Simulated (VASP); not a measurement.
VASP runs on ZrNi₂ (space group Fd-3m) share one base input (PBEsol GGA, plane waves, VASP's PBE PAW potentials (set 64)) and change the settings named in each case.

KPOINTS:
```
Regular mesh
0
gamma
7 7 7
```

### POSCAR
```
ZrNi2
1.0
  0.0000000000   3.4559650000   3.4559650000
  3.4559650000   0.0000000000   3.4559650000
  3.4559650000   3.4559650000   0.0000000000
Zr Ni
2 4
Cartesian
  3.4559650000   3.4559650000   3.4559650000
  5.1839475000   5.1839475000   5.1839475000
  0.8639912500   0.8639912500   0.8639912500
  0.8639912500   2.5919737500   2.5919737500
  2.5919737500   2.5919737500   0.8639912500
  2.5919737500   0.8639912500   2.5919737500
```

**INCAR**
```
# general
SYSTEM   =  ZrNi2
PREC     =  Accurate
ENCUT    =  300
LREAL    =  .FALSE.
LASPH    =  .TRUE.

# electronic loop
EDIFF    =  1E-6
NELM     =  100
ALGO     =  Normal
LMAXMIX  =  4

# smearing
ISMEAR   =  0
SIGMA    =  0.272

# functional
GGA      =  PS

# ions
ISIF     =  2

# output
LWAVE    =  .FALSE.
LCHARG   =  .FALSE.
```

POTCAR, in this order: Zr_sv Ni (PBE.64 set). Program: vasp_std.

```json
[
 {"change": "base run", "E(σ→0) (eV/atom)": "-7.5598", "pressure (GPa)": "-3.33", "−TS (eV)": "-0.2217"},
 {"change": "GGA removed, POTCAR Zr_sv Ni (LDA.64 set)", "E(σ→0) (eV/atom)": "-7.9291", "pressure (GPa)": "…", "−TS (eV)": "…"},
 {"change": "GGA_COMPAT = .FALSE., LNONCOLLINEAR = .TRUE., LSORBIT = .TRUE., MAGMOM = 0.0 0.0 0.0 0.0 0.0 0.0 0.0 0.0 0.0 0.0 0.0 0.0 0.0 0.0 0.0 0.0 0.0 0.0, program vasp_ncl", "E(σ→0) (eV/atom)": "-7.5895", "pressure (GPa)": "…", "−TS (eV)": "…"},
 {"change": "KPOINTS 1×1×1 Γ-centred mesh", "E(σ→0) (eV/atom)": "-6.3899", "pressure (GPa)": "2.45", "−TS (eV)": "-0.9573"}
]
```

Question: Complete the blanks.

Answer: 
- GGA_COMPAT = .FALSE., LNONCOLLINEAR = .TRUE., LSORBIT = .TRUE., MAGMOM = 0.0 0.0 0.0 0.0 0.0 0.0 0.0 0.0 0.0 0.0 0.0 0.0 0.0 0.0 0.0 0.0 0.0 0.0, program vasp_ncl, pressure (GPa): -3.32
- GGA_COMPAT = .FALSE., LNONCOLLINEAR = .TRUE., LSORBIT = .TRUE., MAGMOM = 0.0 0.0 0.0 0.0 0.0 0.0 0.0 0.0 0.0 0.0 0.0 0.0 0.0 0.0 0.0 0.0 0.0 0.0, program vasp_ncl, −TS (eV): -0.2219
- GGA removed, POTCAR Zr_sv Ni (LDA.64 set), pressure (GPa): -8.59
- GGA removed, POTCAR Zr_sv Ni (LDA.64 set), −TS (eV): -0.2251

Energies of different potentials or functionals have different zeros.  At 300 eV the pressure can carry a Pulay error.

Left out are runs that ran out of time, are held back, or changed the cell or the kind of run, fixed moments of cells without a moment, rows past the twelfth, gaps on odd meshes, pressures of charged cells and columns that move by less than the noise.

The structure comes from a computed database's ZrNi2 entry (Fd-3m); how it stands against other phases isn't given here. The cell was not relaxed at this level.
